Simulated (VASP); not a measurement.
All values below come from PBEsol GGA, VASP's PBE PAW potentials (set 64) (plane waves; VASP).

Gaps are without spin-orbit coupling.

```json
{
 "volume_per_atom": "19.65 Å^3/atom",
 "band gap (over mesh and band path)": "0.12 eV",
 "smallest direct gap (over mesh and band path)": "1.81 eV",
 "hill_bulk_modulus": "85.8 GPa",
 "hill_shear_modulus": "37.7 GPa"
}
```

Q: Which relaxed crystal gives these values?
A. CsPbCl3, Pm-3m (221)
B. SrBrF, P4/nmm (129)
C. CdS, Fm-3m (225)
D. Cs2AgBiBr6, Fm-3m (225)

A: C, CdS, Fm-3m (225)
